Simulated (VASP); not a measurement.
Calculation: vdW-DF2, VASP's PBE PAW potentials (set 64) (plane waves; VASP).

A VASP calculation is set up with these files.

File KPOINTS:
```
Automatic mesh
0
Gamma
14 14 14
0 0 0
```

**POSCAR**
```
NbC
1.0
  0.0000000000   2.2839935701   2.2839935701
  2.2839935701   0.0000000000   2.2839935701
  2.2839935701   2.2839935701   0.0000000000
Nb C
1 1
Cartesian
  0.0000000000   0.0000000000   0.0000000000
  2.2839935701   2.2839935701   2.2839935701
```

### INCAR
```
LUSE_VDW  =  .TRUE.
AGGAC  =  0.0
GGA  =  ML
EDIFF  =  1E-7
SIGMA  =  0.1   # width (eV)
LMAXMIX  =  4
SYSTEM  =  NbC
ISIF  =  2
LREAL  =  .FALSE.   # projection in real space or not
LASPH  =  .TRUE.   # aspherical one-centre terms
ALGO  =  Normal   # blocked Davidson
ZAB_VDW  =  -1.8867
NELM  =  100   # most electronic steps
ISMEAR  =  1
LWAVE  =  .FALSE.
ENCUT  =  520   # plane-wave cut-off (eV)
PREC  =  Accurate
LCHARG  =  .FALSE.
```

POTCAR, in this order: Nb_sv C (PBE.64 set). Program: vasp_std.

Output of the run:

### OSZICAR
```
       N       E                     dE             d eps       ncg     rms          rms(c)
DAV:   1     0.153370122012E+03    0.15337E+03   -0.92390E+03  2504   0.141E+03
DAV:   2    -0.956878091219E+01   -0.16294E+03   -0.15646E+03  2860   0.491E+02
DAV:   3    -0.190245502168E+02   -0.94558E+01   -0.90763E+01  3604   0.950E+01
DAV:   4    -0.196259669531E+02   -0.60142E+00   -0.59656E+00  3796   0.246E+01
DAV:   5    -0.196564743329E+02   -0.30507E-01   -0.30185E-01  3860   0.444E+00    0.137E+01
DAV:   6    -0.151348700629E+02    0.45216E+01   -0.29092E+01  3752   0.429E+01    0.458E+00
DAV:   7    -0.148045707147E+02    0.33030E+00   -0.18179E+00  3740   0.137E+01    0.229E+00
DAV:   8    -0.148209540694E+02   -0.16383E-01   -0.12952E-01  3456   0.438E+00    0.777E-01
DAV:   9    -0.148189901538E+02    0.19639E-02   -0.12357E-02  3916   0.120E+00    0.248E-01
DAV:  10    -0.148197899112E+02   -0.79976E-03   -0.22181E-03  3040   0.540E-01    0.161E-01
DAV:  11    -0.148197294863E+02    0.60425E-04   -0.29873E-04  3544   0.193E-01    0.237E-02
DAV:  12    -0.148197402099E+02   -0.10724E-04   -0.55733E-05  3216   0.738E-02    0.817E-03
DAV:  13    -0.148197399873E+02    0.22254E-06   -0.78001E-06  3852   0.318E-02    0.235E-03
DAV:  14    -0.148197405254E+02   -0.53804E-06   -0.40410E-07  3232   0.734E-03    0.138E-03
DAV:  15    -0.148197404408E+02    0.84538E-07   -0.38048E-07  2836   0.568E-03
   1 F= -.14819740E+02 E0= -.14819506E+02  d E =-.703296E-03
```

OUTCAR:
```
------------------------ aborting loop because EDIFF is reached ----------------------------------------
  FORCE on cell =-STRESS in cart. coord.  units (eV):
  Direction    XX          YY          ZZ          XY          YZ          ZX
  --------------------------------------------------------------------------------------
  Total        0.0017033      0.0017033      0.0017033     -0.0000000     -0.0000000      0.0000000
  in kB        0.1145241      0.1145241      0.1145241     -0.0000000     -0.0000000      0.0000000
  external PRESSURE =       0.1145241 kB  Pullay stress =       0.0000000 kB
  volume of cell :       23.83
      direct lattice vectors                 reciprocal lattice vectors
     0.000000000  2.283993570  2.283993570    -0.218914802  0.218914802  0.218914802
     2.283993570  0.000000000  2.283993570     0.218914802 -0.218914802  0.218914802
     2.283993570  2.283993570  0.000000000     0.218914802  0.218914802 -0.218914802
  FREE ENERGIE OF THE ION-ELECTRON SYSTEM (eV)
  ---------------------------------------------------
  free  energy   TOTEN  =       -14.8197404408 eV

  energy  without entropy=      -14.8190371451  energy(sigma->0) =      -14.81950601
```
(Selected blocks of OUTCAR.)

OUTCAR:
```
 val. band max:       11.8797464857   @ k =   0.0714   0.0000   0.0000

 cond. band min:      11.8945364806   @ k =  -0.2143   0.2143   0.0714


 Fermi energy:        11.8873382856

 k-point     1 :       0.0000    0.0000    0.0000
  band No.  band energies     occupation
      1     -44.3522      2.00000
      2     -20.0260      2.00000
      3     -20.0260      2.00000
      4     -20.0260      2.00000
      5      -1.1596      2.00000
      6      10.6498      2.00000
      7      10.6498      2.00000
      8      10.6498      2.00000
      9      11.5622      2.00004
     10      11.5622      2.00004
     11      11.5622      2.00004
     12      12.1453     -0.00161

 k-point     2 :       0.0714    0.0000    0.0000
  band No.  band energies     occupation
      1     -44.3485      2.00000
      2     -20.0589      2.00000
      3     -20.0292      2.00000
      4     -20.0292      2.00000
      5      -1.0456      2.00000
      6      10.0979      2.00000
      7      10.3787      2.00000
      8      10.3787      2.00000
      9      11.0547      2.00000
     10      11.0547      2.00000
     11      11.8797      1.12809
     12      13.1513     -0.00000

 k-point     3 :       0.1429    0.0000    0.0000
  band No.  band energies     occupation
      1     -44.3380      2.00000
      2     -20.1502      2.00000
      3     -20.0382      2.00000
      4     -20.0382      2.00000
      5      -0.7164      2.00000
      6       9.1051      2.00000
      7       9.4806      2.00000
      8       9.4806      2.00000
      9      11.2554      2.00000
     10      11.2554      2.00000
     11      12.2847     -0.00000
     12      14.5122      0.00000

 k-point     4 :       0.2143    0.0000    0.0000
  band No.  band energies     occupation
      1     -44.3229      2.00000
      2     -20.2797      2.00000
      3     -20.0512      2.00000
      4     -20.0512      2.00000
      5      -0.2067      2.00000
      6       8.0132      2.00000
...
```

The compound is NbC in the rock salt structure. It was relaxed first, which changed the volume by +7 %. The electron count is odd and the run is not spin-polarised, which forces a metal.
